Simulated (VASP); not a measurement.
# Si (P6_3/mmc) in VASP: relaxation of cell and atoms with PBE

Aim: the relaxation of cell and atoms of Si with PBE.

Program: VASP 6.6.1. These are calculated values, not measurements. Logs are shortened: lines on timing, memory, paths and dates and some standing lists are left out, and cuts for length are marked.

### Step 1. The cell of the first run

Symmetry: P6_3/mmc, No. 194, hexagonal system. The conventional cell has a = 3.625 Å, b = 3.625 Å, c = 11.840 Å, α = 90.00°, β = 90.00°, γ = 120.00°. Si (site symmetry 3m) has 4 Si at 2.22 Å within 2.9 Å. Si (site symmetry 3m) has 4 Si at 2.22 Å within 2.9 Å.

This isn't the form of Si at room conditions, which is diamond.

### Step 2. Relaxation of cell and atoms, PBE

File INCAR:

```
SYSTEM = Si
PREC = Accurate
ENCUT = 600
EDIFF = 1E-6
ISMEAR = -1
SIGMA = 0.02
LREAL = .False.
LASPH = .True.
NELM = 100
ALGO = Normal
ISIF = 3
LWAVE = .False.
LCHARG = .False.
GGA = PE
IBRION = 2
NSW = 80
EDIFFG = -0.005
```

File KPOINTS:

```
regular mesh
0
Gamma
  12 12 2
  0 0 0
```

File POSCAR:

```
Si
1.0
    3.6252448193      0.0000000000      0.0000000000
   -1.8126224097      3.1395541085      0.0000000000
    0.0000000000      0.0000000000     11.8400495799
Si
8
Direct
    0.0000000000      0.0000000000      0.0000000000
    0.3333333333      0.6666666667      0.2500000000
    0.0000000000      0.0000000000      0.5000000000
    0.6666666667      0.3333333333      0.7500000000
    0.0000000000      0.0000000000      0.1875000000
    0.3333333333      0.6666666667      0.4375000000
    0.0000000000      0.0000000000      0.6875000000
    0.6666666667      0.3333333333      0.9375000000
```

Potentials or basis: VASP PAW PBE potentials, release 64 (Si).

Run with:

```bash
$ cat potpaw_PBE.64/Si/POTCAR > POTCAR
$ mpirun -np 1 vasp_std > vasp.out
```

OUTCAR:

```text
SYSTEM = Si
   PREC = Accurate
   ENCUT = 600
   EDIFF = 1E-6
   ISMEAR = -1
   LREAL = .False.
   LASPH = .True.
   NELM = 100
   ISIF = 3
   GGA = PE
   IBRION = 2
   NSW = 80
   EDIFFG = -0.005

 ion  position               nearest neighbor table
   1  0.000  0.000  0.000-   8 2.22   8 2.22   8 2.22   5 2.22
   2  0.333  0.667  0.250-   5 2.22   5 2.22   5 2.22   6 2.22
   3  0.000  0.000  0.500-   6 2.22   6 2.22   6 2.22   7 2.22
   4  0.667  0.333  0.750-   7 2.22   7 2.22   7 2.22   8 2.22
   5  0.000  0.000  0.188-   2 2.22   2 2.22   2 2.22   1 2.22
   6  0.333  0.667  0.438-   3 2.22   3 2.22   3 2.22   2 2.22
   7  0.000  0.000  0.688-   4 2.22   4 2.22   4 2.22   3 2.22
   8  0.667  0.333  0.938-   1 2.22   1 2.22   1 2.22   4 2.22

  LATTYP: Found a hexagonal cell.
 ALAT       =     3.6252448193
 C/A-ratio  =     3.2660000000

  Lattice vectors:

 A1 = (   3.6252448193,   0.0000000000,   0.0000000000)
 A2 = (  -1.8126224097,   3.1395541085,   0.0000000000)
 A3 = (   0.0000000000,   0.0000000000,  11.8400495799)

Analysis of symmetry for initial positions (statically):
=====================================================================
 Subroutine PRICEL returns:
 Original cell was already a primitive cell.

 Routine SETGRP: Setting up the symmetry group for a
 hexagonal supercell.

 Subroutine GETGRP returns: Found 24 space group operations
 (whereof  6 operations were pure point group operations)
 out of a pool of 24 trial point group operations.

The static configuration has the point symmetry C_3v.
 The point group associated with its full space group is D_6h.

Analysis of symmetry for dynamics (positions and initial velocities):
=====================================================================
 Subroutine PRICEL returns:
 Original cell was already a primitive cell.

 Routine SETGRP: Setting up the symmetry group for a
 hexagonal supercell.

 Subroutine GETGRP returns: Found 24 space group operations
 (whereof  6 operations were pure point group operations)
 out of a pool of 24 trial point group operations.

The dynamic configuration has the point symmetry C_3v.
 The point group associated with its full space group is D_6h.

 Subroutine INISYM returns: Found 24 space group operations
 (whereof  6 operations are pure point group operations),
 and found     1 'primitive' translations

----------------------------------------------------------------------------------------

                                     Primitive cell

  volume of cell :     134.7593

  direct lattice vectors                    reciprocal lattice vectors
     3.625244819  0.000000000  0.000000000     0.275843440  0.159258284  0.000000000
    -1.812622410  3.139554109  0.000000000     0.000000000  0.318516568  0.000000000
     0.000000000  0.000000000 11.840049580     0.000000000  0.000000000  0.084459106

  length of vectors
     3.625244819  3.625244819 11.840049580     0.318516568  0.318516568  0.084459106

  position of ions in fractional coordinates (direct lattice)
     0.000000000  0.000000000  0.000000000
     0.333333333  0.666666667  0.250000000
     0.000000000  0.000000000  0.500000000
     0.666666667  0.333333333  0.750000000
     0.000000000  0.000000000  0.187500000
     0.333333333  0.666666667  0.437500000
     0.000000000  0.000000000  0.687500000
     0.666666667  0.333333333  0.937500000

  ion indices of the primitive-cell ions
   primitive index   ion index
                 1           1
                 2           2
                 3           3
                 4           4
                 5           5
                 6           6
                 7           7
                 8           8

----------------------------------------------------------------------------------------

 KPOINTS: regular mesh

Automatic generation of k-mesh.
 Grid dimensions read from file:
 generate k-points for:   12   12    2

 Generating k-lattice:

  Cartesian coordinates                     Fractional coordinates (reciprocal lattice)
     0.022986953  0.013271524  0.000000000     0.083333333  0.000000000  0.000000000
     0.000000000  0.026543047  0.000000000     0.000000000  0.083333333  0.000000000
     0.000000000  0.000000000  0.042229553     0.000000000  0.000000000  0.500000000

  Length of vectors
     0.026543047  0.026543047  0.042229553

  Shift w.r.t. Gamma in fractional coordinates (k-lattice)
     0.000000000  0.000000000  0.000000000

 Subroutine IBZKPT returns following result:
 ===========================================

 Found     38 irreducible k-points:

 Following reciprocal coordinates:
            Coordinates               Weight
  0.000000  0.000000  0.000000      1.000000
  0.083333 -0.000000  0.000000      6.000000
  0.166667 -0.000000  0.000000      6.000000
  0.250000 -0.000000  0.000000      6.000000
  0.333333 -0.000000  0.000000      6.000000
  0.416667 -0.000000  0.000000      6.000000
[... 16 lines left out ...]
  0.250000 -0.000000  0.500000      6.000000
  0.333333 -0.000000  0.500000      6.000000
 [... further k-points ...]
   k-points           NKPTS =     38   k-points in BZ     NKDIM =     38   number of bands    NBANDS=     21
   number of dos      NEDOS =    301   number of ions     NIONS =      8
   total plane-waves  NPLWV =  86400
   dimension x,y,z NGX =    30 NGY =   30 NGZ =   96
   dimension x,y,z NGXF=    60 NGYF=   60 NGZF=  192
   ions per type =               8
   NGX,Y,Z   is equivalent  to a cutoff of  13.76, 13.76, 13.48 a.u.
   NGXF,Y,Z  is equivalent  to a cutoff of  27.51, 27.51, 26.96 a.u.
 SYSTEM =  Si
   PREC   = accura    normal or accurate (medium, high low for compatibility)
   ISTART =      0    job   : 0-new  1-cont  2-samecut
   ICHARG =      2    charge: 1-file 2-atom 10-const
   ISPIN  =      1    spin polarized calculation?
   LNONCOLLINEAR =      F non collinear calculations
   LSORBIT =      F    spin-orbit coupling
   LASPH  =      T    aspherical Exc in radial PAW
   ENCUT  =  600.0 eV  44.10 Ry    6.64 a.u.   7.24  7.24 23.65*2*pi/ulx,y,z
   NELM   =    100;   NELMIN=  2; NELMDL= -5     # of ELM steps
   EDIFF  = 0.1E-05   stopping-criterion for ELM
   LREAL  =      F    real-space projection
   EDIFFG = -.5E-02   stopping-criterion for IOM
   NSW    =     80    number of steps for IOM
   IBRION =      2    ionic relax: 0-MD 1-quasi-New 2-CG
   NFREE  =      1    steps in history (QN), initial steepest desc. (CG)
   ISIF   =      3    stress and relaxation
   ISYM   =      2    0-nonsym 1-usesym 2-fastsym
   POTIM  = 0.5000    time-step for ionic-motion
   TEBEG  =    0.0;   TEEND  =   0.0 temperature during run
   PSTRESS=    0.0 pullay stress
   NELECT =      32.0000    total number of electrons
   NUPDOWN=      -1.0000    fix difference up-down
   EMIN   =  10.00;   EMAX   =-10.00  energy-range for DOS
   EFERMI =   0.00;   METHOD = LEGACY
   ISMEAR =    -1;   SIGMA  =   0.02  broadening in eV -4-tet -1-fermi 0-gaus
   EFERMI_NEDOS =   21; number of points for ismear=-14 and -15
   IALGO  =     38    algorithm
   IMIX   =      4    mixing-type and parameters
     AMIX     =   0.40;   BMIX     =  1.00
     AMIX_MAG =   1.60;   BMIX_MAG =  1.00
  volume/ion in A,a.u.               =      16.84       113.68
  Fermi-wavevector in a.u.,A,eV,Ry     =   1.013768  1.915744 13.983053  1.027725
  Thomas-Fermi vector in A             =   2.146956
   LORBIT       =      0    0 simple, 1 ext, 2 COOP (PROOUT), +10 PAW based schemes
   GGA     = PE    functional components
   LHFCALC =     F    Hartree Fock is set to
   AEXX    =    0.0000 exact exchange contribution
   IVDW    =     0    specifies the selected vdW correction
   LEPSILON=     F    determine dielectric tensor
   LRPA    =     F    only Hartree local field effects (RPA)
 conjugate gradient relaxation of ions
 non-spin polarized calculation
  energy-cutoff  :      600.00
  volume of cell :      134.76
 maximum number of plane-waves:      4518
 NGX is ok and might be reduce to    30
   NGX = 15   NGY = 15   NGZ = 47

--------------------------------------- Ionic step        1  -------------------------------------------

 number of electron      32.0000001 magnetization

 Free energy of the ion-electron system (eV)
  ---------------------------------------------------
  ext. energy  EPLUGINS =         0.00000000
  ---------------------------------------------------
  free energy    TOTEN  =       -41.42937986 eV

  energy without entropy =      -41.42924589  energy(sigma->0) =      -41.42931288

 E-fermi :   7.9200     XC(G=0): -10.0999

 val. band max:        7.8639407467   @ k =   0.0000   0.0000   0.0000
 cond. band min:       7.9856967710   @ k =   0.5000  -0.0000   0.0000
 fundamental gap:      0.1217560244
 Fermi energy:         7.9199982647

 k-point     1 :       0.0000    0.0000    0.0000
  band No.  band energies     occupation
      1      -5.5345      2.00000
      2      -4.6190      2.00000
      3      -4.5808      2.00000
      4      -2.7059      2.00000
      5      -0.1731      2.00000
      6       3.3939      2.00000
[... 550 lines left out ...]
      5       0.7640      2.00000
      6       0.7640      2.00000
[... 13 lines left out ...]
     20       9.8402      0.00000
     21      10.3355      0.00000

 [... further k-points ...]

------------------------ aborting loop because EDIFF is reached ----------------------------------------

  FORCE on cell =-STRESS in cart. coord.  units (eV):
  Direction    XX          YY          ZZ          XY          YZ          ZX
  --------------------------------------------------------------------------------------
  -------------------------------------------------------------------------------------
  Total       20.9870812     20.9870812     22.5970815     -0.0000000     -0.0000000      0.0000000
  in kB      249.5190980    249.5190981    268.6606748     -0.0000000     -0.0000000      0.0000000
  external PRESSURE =     255.8996236 kB  Pullay stress =       0.0000000 kB
[... 27 lines left out ...]
  energy  without entropy=      -41.4292458936  energy(sigma->0) =      -41.42931288

--------------------------------------- Ionic step        2  -------------------------------------------

 number of electron      32.0000002 magnetization

 E-fermi :   4.4701     XC(G=0):  -8.6668

 val. band max:        4.0944225486   @ k =   0.0000   0.0000   0.0000
 cond. band min:       4.8293015360   @ k =   0.0000   0.0000   0.0000
 fundamental gap:      0.7348789874
 Fermi energy:         4.4700805825

 k-point     1 :       0.0000    0.0000    0.0000
  band No.  band energies     occupation
      1      -6.7099      2.00000
      2      -6.0625      2.00000
      3      -6.0377      2.00000
      4      -4.8722      2.00000
      5      -2.1032      2.00000
      6       0.3447      2.00000
[... 550 lines left out ...]
      5      -2.0058      2.00000
      6      -2.0058      2.00000
[... 13 lines left out ...]
     20       5.8898      0.00000
     21       6.6847      0.00000

 [... further k-points ...]

------------------------ aborting loop because EDIFF is reached ----------------------------------------

  FORCE on cell =-STRESS in cart. coord.  units (eV):
  Direction    XX          YY          ZZ          XY          YZ          ZX
  --------------------------------------------------------------------------------------
  -------------------------------------------------------------------------------------
  Total      -12.5041049    -12.5041049    -13.1241950      0.0000000      0.0000000      0.0000000
  in kB     -103.0897980   -103.0897980   -108.2021159      0.0000000      0.0000000      0.0000000
  external PRESSURE =    -104.7939040 kB  Pullay stress =       0.0000000 kB
[... 195 lines left out ...]
  energy  without entropy=      -43.3695962744  energy(sigma->0) =      -43.36959628

--------------------------------------- Ionic step        7  -------------------------------------------

 number of electron      32.0000001 magnetization

 Free energy of the ion-electron system (eV)
  ---------------------------------------------------
  ext. energy  EPLUGINS =         0.00000000
  ---------------------------------------------------
  free energy    TOTEN  =       -43.36972716 eV

  energy without entropy =      -43.36972715  energy(sigma->0) =      -43.36972715

 E-fermi :   6.0256     XC(G=0):  -9.3308

 val. band max:        5.7360332432   @ k =   0.0000   0.0000   0.0000
 cond. band min:       6.3391960935   @ k =   0.5000  -0.0000   0.0000
 fundamental gap:      0.6031628503
 Fermi energy:         6.0255829264

 k-point     1 :       0.0000    0.0000    0.0000
  band No.  band energies     occupation
      1      -6.2045      2.00000
      2      -5.4300      2.00000
      3      -5.4145      2.00000
      4      -3.9389      2.00000
      5      -1.2517      2.00000
      6       1.6961      2.00000
[... 550 lines left out ...]
      5      -0.7798      2.00000
      6      -0.7798      2.00000
[... 13 lines left out ...]
     20       7.6984      0.00000
     21       8.3222      0.00000

 [... further k-points ...]

------------------------ aborting loop because EDIFF is reached ----------------------------------------

  FORCE on cell =-STRESS in cart. coord.  units (eV):
  Direction    XX          YY          ZZ          XY          YZ          ZX
  --------------------------------------------------------------------------------------
  -------------------------------------------------------------------------------------
  Total       -0.0185181     -0.0185181      0.0004372      0.0000000     -0.0000000      0.0000000
  in kB       -0.1816171     -0.1816171      0.0042878      0.0000000     -0.0000000      0.0000000
  external PRESSURE =      -0.1196488 kB  Pullay stress =       0.0000000 kB
[... 23 lines left out ...]
  FREE ENERGIE OF THE ION-ELECTRON SYSTEM (eV)
  ---------------------------------------------------
  free  energy   TOTEN  =       -43.3697271559 eV

  energy  without entropy=      -43.3697271512  energy(sigma->0) =      -43.36972715

 reached required accuracy - stopping structural energy minimisation
```

Run time: 17 min. Hardware: 1 thread of Oxide Virtual Turin-like, shared host; peak memory 0.29 GiB.

What came out:

```
Free energy                           : -43.3697 eV
Relaxed volume                        : 20.42 Å³/atom
Relaxed cell                          : a = 3.858 Å, b = 3.858 Å, c = 12.672 Å, α = 90.00°, β = 90.00°, γ = 120.00°
Space group after relaxing (to 0.1 Å) : P6_3/mmc (No. 194)
Energy gained by relaxing             : 242.5 meV/atom
Ionic steps                           : 7
Pressure after relaxing               : 0.0 GPa
Band gap on the k mesh                : 0.60 eV (least direct gap 1.23 eV)
```

Forces on the atoms (eV/Å):
```
Si   0.000  0.000 -0.001
Si   0.000  0.000  0.003
Si   0.000  0.000 -0.001
Si   0.000  0.000  0.003
Si   0.000  0.000  0.001
Si   0.000  0.000 -0.003
Si   0.000  0.000  0.001
Si   0.000  0.000 -0.003
```

Step by step:
| step | energy change (eV) | largest force (eV/Å) | pressure (GPa) | volume (Å³) |
| --- | --- | --- | --- | --- |
| 1 | 0.0000 | 0.1768 | 25.59 | 134.76 |
| 2 | -0.7476 | 0.0615 | -10.48 | 194.33 |
| 3 | -1.9391 | 0.0798 | -0.30 | 163.91 |
| 4 | -1.9397 | 0.0800 | 0.03 | 163.29 |
| 5 | -1.9402 | 0.0173 | 0.02 | 163.30 |
| 6 | -1.9402 | 0.0120 | 0.02 | 163.29 |
| 7 | -1.9403 | 0.0026 | -0.01 | 163.36 |

Final structure:
```
Si
1.0
     3.85828    0.00000    0.00000
    -1.92914    3.34137    0.00000
     0.00000    0.00000   12.67163
Si
8
Cartesian
  3.8583 0.0000 0.0063
  0.0000 2.2276 3.1633
  0.0000 0.0000 6.3421
  1.9291 1.1138 9.4991
  0.0000 0.0000 2.3696
  0.0000 2.2276 5.5484
  3.8583 0.0000 8.7054
  1.9291 1.1138 11.8842
```

Levels at points of the mesh, in eV from the valence-band top:
```csv
k point,band 13,band 14,band 15,band 16,band 17,band 18,band 19,band 20
"(0.00, 0.00, 0.00)",-0.75,-0.15,0.00,0.00,1.23,1.70,2.08,2.31
"(0.50, 0.00, 0.00)",-2.25,-2.18,-1.68,-1.29,0.60,0.78,1.08,1.45
"(0.00, 0.00, 0.50)",-0.30,-0.30,-0.30,-0.30,1.39,1.39,2.52,2.52
"(0.50, 0.00, 0.50)",-2.43,-2.43,-1.64,-1.64,0.79,0.79,1.94,1.94
```

Caveat: the volume moved by over 15 % at a fixed basis, so the end points are rough. A k mesh can miss the band edges.
